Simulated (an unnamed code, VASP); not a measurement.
# CaPdO2: VASP beside the unnamed code, part 2 of 2

Wanted: the spread between two codes on one cell, functional and k mesh. The cell is generated by rule, not measured, and may not be a known phase. The cell is taken from a series of runs on this material, whose earlier steps may have relaxed, scaled, displaced or heated it; both programs get it as it stands.

VASP 6.6.1 and the unnamed code.

So far: The starting structure; VASP: relaxation of cell and atoms, PBE.

The structure was built from a prototype and need not be the compound's stable phase.

### Step 3. The unnamed code: relaxation of cell and atoms, PBE

Level of this step: the unnamed code beside VASP: Kohn-Sham DFT, plane waves, PBE (unnamed code).

The unnamed code runs on its default PAW (the set named soft_2) files.

The same cell, functional, mesh and smearing now go to the unnamed code, which takes its cutoff from its data sets.

File input.yaml:

```yaml
crystal:
  lattice:
    - [4.46, 0.0, 0.0]
    - [0.0, 4.46, 0.0]
    - [0.0, 0.0, 3.35]
  atoms:
    - { symbol: Ca, position: [0.5, 0.5, 0.5] }
    - { symbol: Pd, position: [0.0, 0.0, 0.0] }
    - { symbol: O, position: [0.5, 0.0, 0.0] }
    - { symbol: O, position: [0.0, 0.5, 0.0] }
kpoints:
  mp_grid: { grid: [6, 6, 6] }
hamiltonian:
  xc: pbe
scf:
  occupations: { method: fermi_dirac, width: 0.02 }
relax:
  f_tol: 0.01
  max_steps: 80
  cell: {}
```

The run is started by

```
$ dft run input.yaml --threads 4 --pin off --max-ram 9216MiB --backend cpu --events-out ev --progress --plain --runs-dir out
```

Numbers of over 12 decimals in the logs are rounded to 6 here.

Output:

```text
Engine: dft, x86_64-unknown-linux-gnu
Pseudopotentials: kind: paw
Pseudopotential: Ca, paw, valence charge 10, recommended cutoff 420 eV (normal), Ca.paw
Pseudopotential: Pd, paw, valence charge 18, recommended cutoff 420 eV (normal), Pd.paw
Pseudopotential: O, paw, valence charge 6, recommended cutoff 420 eV (normal), O.paw
Functional definition: PBE
  parameter kappa = 0.804
  parameter beta = 0.066725
  exchange = pbe_x(kappa = kappa, mu = beta*pi^2/3)
  correlation = pbe_c(beta = beta)
Crystal: 4 atoms, lattice volume = 66.637 Å³
Basis set: ecut = 420 eV, 1315 PW (Γ), exchange–correlation on 60×60×48 points (8 copies of the dense FFT grid, shifted against one another)
Bands: 24, of which v1, the nominal top of the filled ones, is band 20 counted from 1 (19 counted from 0)
Symmetry: 16 space group operations
Space group: P4/mmm (ITA 123), of the structure as read, at distance tolerance 4.1e-5 Å
k-points: 40 of 216
Non-local potential: Ca, projectors of the file, l = 0: 3, l = 1: 2, l = 2: 2
Non-local potential: Pd, projectors of the file, l = 0: 2, l = 1: 2, l = 2: 2, l = 3: 1
Non-local potential: O, projectors of the file, l = 0: 2, l = 1: 2, l = 2: 1
PAW form: soft (Blöchl's): semilocal exchange-correlation on the pseudo side does not see the compensation charge
PAW one-centre angular grid: Ca, 110 points (default); XC on 64 Gauss nodes
PAW one-centre angular grid: Pd, 590 points (default); XC on 64 Gauss nodes
PAW one-centre angular grid: O, 110 points (default); XC on 64 Gauss nodes
Initial density: superposition of atomic densities (neutral atoms: chi_scale 0, normalization atom), corrected by the library's trained network
Initial wavefunctions: pseudopotential atomic-orbital guess
Functional: x = pbe(κ = 0.804, μ = 0.219515), c = pbe(β = 0.066725)
SCF iter   1: F=—  HF=-9924.785802 eV  |F-HF|=—  |Δ(HF+E_count)|=         —  Δρ=7.25e-3  dr2=2.42e-2  ethr=1.77e-3  ⟨swp⟩=7.1  Hψ=4673  notcnv=0
preconditioner: auto → Kerker (q_TF=auto, 2.506 Å⁻¹)  [metal: Δε(μ)=0.010 eV  Ē_g=11.462 eV  σ=0.020 eV  W_gap=0.13  n_scr=18 (ndim 8)  ℏωp=24.9 eV  f_vac=0.000  D(μ)=5.31/eV (n_scr^D=64)]
SCF iter   2: F=—  HF=-9924.783373 eV  |F-HF|=—  |Δ(HF+E_count)|=   2.43e-3  Δρ=3.63e-3  dr2=5.53e-3  ethr=6.06e-5  ⟨swp⟩=1.9  Hψ=1345  notcnv=0
SCF iter   3: F=—  HF=-9924.782578 eV  |F-HF|=—  |Δ(HF+E_count)|=   7.95e-4  Δρ=5.85e-4  dr2=1.64e-4  ethr=1.38e-5  ⟨swp⟩=2.2  Hψ=1431  notcnv=0
SCF iter   4: F=—  HF=-9924.782556 eV  |F-HF|=—  |Δ(HF+E_count)|=   2.18e-5  Δρ=1.92e-4  dr2=2.71e-5  ethr=4.09e-7  ⟨swp⟩=2.1  Hψ=1299  notcnv=0
SCF iter   5: F=—  HF=-9924.782465 eV  |F-HF|=—  |Δ(HF+E_count)|=   9.13e-5  Δρ=7.00e-5  dr2=4.60e-6  ethr=6.77e-8  ⟨swp⟩=2.3  Hψ=1478  notcnv=0
SCF iter   6: F=—  HF=-9924.782465 eV  |F-HF|=—  |Δ(HF+E_count)|=   4.60e-7  Δρ=2.59e-5  dr2=7.75e-7  ethr=1.15e-8  ⟨swp⟩=2.0  Hψ=1543  notcnv=0
SCF iter   7: F=-9924.782465 eV  HF=-9924.782465 eV  |F-HF|=2.52e-8  |Δ(HF+E_count)|=   1.22e-7  Δρ=7.52e-6  dr2=7.29e-8  ethr=2.50e-10  ⟨swp⟩=2.9  Hψ=3672  notcnv=0
SCF 1 converged in 7 iterations: F = -9924.782465 eV  dr2 = 7.29e-8
  greatest PAW one-centre occupation: 0.999 electrons in one spin orbital (limit 2), on the Pd atom at site 1 (counted from 0), in its partial waves of l = 0
relax step   1: F+E_penalty+E_count = -9924.78246540 eV  Δ(F+E_penalty+E_count) = +0.000e0 eV  max|allowed force component| = 1.620e-28 eV/Å  Δτ_max = 0.0000 Å  P = -18.951 GPa  Ω = 66.637 Å³  (7 SCF iters, dr2 threshold 1.00e-7 eV, accepted)
[...]
relax step   6: F+E_penalty+E_count = -9926.01308595 eV  Δ(F+E_penalty+E_count) = +1.370e-2 eV  max|allowed force component| = 4.782e-30 eV/Å  Δτ_max = 0.0000 Å  P = -0.429 GPa  Ω = 52.523 Å³  stress off target by 4.38e-1 GPa  SCF on the basis re-selected at this cell (its energy is not comparable with the rows above)  (7 SCF iters)
[...]
relax step   7: F+E_penalty+E_count = -9926.01427991 eV  Δ(F+E_penalty+E_count) = -1.194e-3 eV  max|allowed force component| = 1.091e-30 eV/Å  Δτ_max = 0.0000 Å  P = +0.071 GPa  Ω = 52.237 Å³  energy of the carried Pulay correction = +8.930e-4 eV  (6 SCF iters, dr2 threshold 4.00e-7 eV, accepted)
[...]
relax step   8: F+E_penalty+E_count = -9926.01414345 eV  Δ(F+E_penalty+E_count) = +1.365e-4 eV  max|allowed force component| = 4.289e-30 eV/Å  Δτ_max = 0.0000 Å  P = +0.003 GPa  Ω = 52.286 Å³  energy of the carried Pulay correction = +7.381e-4 eV  (6 SCF iters, dr2 threshold 3.24e-8 eV, accepted)
[...]
relax step   9: F+E_penalty+E_count = -9926.01337365 eV  Δ(F+E_penalty+E_count) = +7.698e-4 eV  max|allowed force component| = 2.662e-30 eV/Å  Δτ_max = 0.0000 Å  P = -0.015 GPa  Ω = 52.286 Å³  stress off target by 2.39e-2 GPa  SCF on the basis re-selected at this cell (its energy is not comparable with the rows above)  (6 SCF iters)
basis re-selected at this cell: Δ(F+E_penalty+E_count) = +7.698e-4 eV, ΔP = -0.018 GPa vs the last step (what re-selecting the basis moved, of the pressure what is left beyond the Pulay correction that the steps carried, after the strain that the cell walked since its last selection, with what the two solves' SCF thresholds leave and, on support functions, any second-order correction that the steps lacked; it is no m [...]
SCF converged after 6 iterations
Free energy (F): -9926.013374 eV
Harris-Foulkes:  -9926.013374 eV  (|F-HF|=1.27e-11)
Internal energy: -9926.008912 eV  (E = F + TS)
E sigma→0 (E₀):  -9926.011143 eV
Entropy (-TS):   -0.004462 eV (-1.115 meV/atom)
Fermi energy:    11.400503 eV
--- Per-component energies (eV) ---
  E_band       = -350.462322
  E_kinetic    = 1139.728654
  E_local      = -3628.664538  (includes V_loc(G=0)·N_el)
  E_nonlocal   = 377.715419
  E_hartree    = 1397.866284
  E_xc         = -453.571748
  E_vxc        = -571.277372  (∫ρ·V_xc dr)
  E_paw        = -4923.855203  (= ΣΔE_a)
  E_vpaw       = -463.702152  (= ΣTr[D̂ρ^β])
  E_aug_tail   = 0.005084  (compensation charges beyond the density's cutoff)
  E_ewald      = -3835.232863
  E_smearing   = -0.004462  (= −TS)
  E_closure    = 0.000000  (closes the sum)
  Σ components = -9926.013374   (vs F -9926.013374, Δ=0.00e0)
--- Forces (eV/Å), atoms counted from 1 ---
  atom   1  Ca     0.00000000     0.00000000     0.00000000
  atom   2  Pd    -0.00000000     0.00000000     0.00000000
  atom   3  O      0.00000000     0.00000000     0.00000000
  atom   4  O     -0.00000000     0.00000000     0.00000000
  max |Σ_I F_I| component: 5.13e-30 eV/Å
--- Stress (GPa, compression-positive) ---
       -0.009809      -0.000000       0.000000
       -0.000000      -0.009809      -0.000000
        0.000000      -0.000000      -0.023918
  P = ⅓ Tr σ = -0.0145 GPa (-0.145 kbar)
--- Relaxed structure (7 steps of the walk, 7 accepted, 2 SCFs on fresh bases) ---
  F+E_penalty+E_count = -9926.01337365 eV   max|allowed force component| = 2.662e-30 eV/Å   (the final SCF, on the basis selected at the relaxed cell)
  cell:  # Å, volume = 52.2863 Å³
    - [4.044629, 0, 0]
    - [0, 4.044629, 0]
    - [0, 0, 3.196173]
  atoms:
    - { symbol: Ca, position: [0.5, 0.5, 0.5] }
    - { symbol: Pd, position: [0, 0, 0] }
    - { symbol: O, position: [0.5, 0, 0] }
    - { symbol: O, position: [0, 0.5, 0] }
```

Wall time 5 s (4 threads of Intel Xeon 6975P-C (Granite Rapids), shared host); peak memory 0.47 GiB.

The column dr2 measures how far the density is from self-consistency, as an energy; F and HF (Harris–Foulkes) agree once it is small.

### Step 4. Side by side

Known differences besides the potentials themselves: the data sets hold 40 valence electrons in the unnamed code (on its default PAW (the set named soft_2) files) and 32 in VASP; the cutoff is 420 eV in the unnamed code and 600 eV in VASP; the unnamed code adds a Pulay correction to the stress that steers its cell, VASP none. Total energies have different zeros and are not compared.

Both answers:

```
                                         quantity  unnamed  VASP  difference
                                      volume (Å³)   52.29  52.31     -0.05 %
edge a after relaxation, in the typed setting (Å)   4.045  4.046     -0.03 %
edge c after relaxation, in the typed setting (Å)   3.196  3.196     +0.01 %
```

### Step 5. What came out

```
difference in volume (relaxation of cell and atoms, PBE) : -0.046 %
```

In words: The difference in volume is -0.046 % (relaxation of cell and atoms, PBE), within the 1.2 % picked in this series as the mark of a large difference, as far as the stopping tolerances let one tell. The data sets hold unlike numbers of valence electrons (40 in the unnamed code and 32 in VASP), so part of the differences may come from the potentials. Such differences can come from data sets, numerical settings and the points named under the comparisons, not from the functional's error against experiment.

[Lines on the potential files, build, host, timing and source positions are cut from VASP's logs without a mark.]

[Logs are printed without paths, hosts, clocks, repeated set-up lines and the standing remarks that a program may print on its own settings, such as how far it seeks lower states.]

[Hosts, paths, dates, database ids (printed as entryN), source tags and the programs' standing remarks are cut or masked in the printed files.]

[VASP runs that did not converge can be left out without a line of their own.]
